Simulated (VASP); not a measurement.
Given:

```
Mg2Ge
1.0
    0.00000     3.24556     3.24556
    3.24556     0.00000     3.24556
    3.24556     3.24556     0.00000
Mg Ge
2 1
Direct
  0.25000   0.25000   0.25000
  0.75000   0.75000   0.75000
  0.00000   0.00000   0.00000
```

Calculation: AM05 GGA, VASP's PBE PAW potentials (set 64) (plane waves; VASP 6.6.1). Numerical set-up: 520 eV cut-off, 6×6×6 Γ-centred mesh, Gaussian smearing of 0.050 eV, potentials Mg Ge_d.

**Question.** Give the stress tensor in GPa (positive for a compressed cell).

**Answer.** 
```
-2.79   0.00   0.00
 0.00  -2.79   0.00
 0.00   0.00  -2.79
```
The pressure is its mean diagonal, -2.79 GPa.

The compound is Mg2Ge in the antifluorite structure. This cell is one point of a volume scan, at 1.06 of the reference volume.
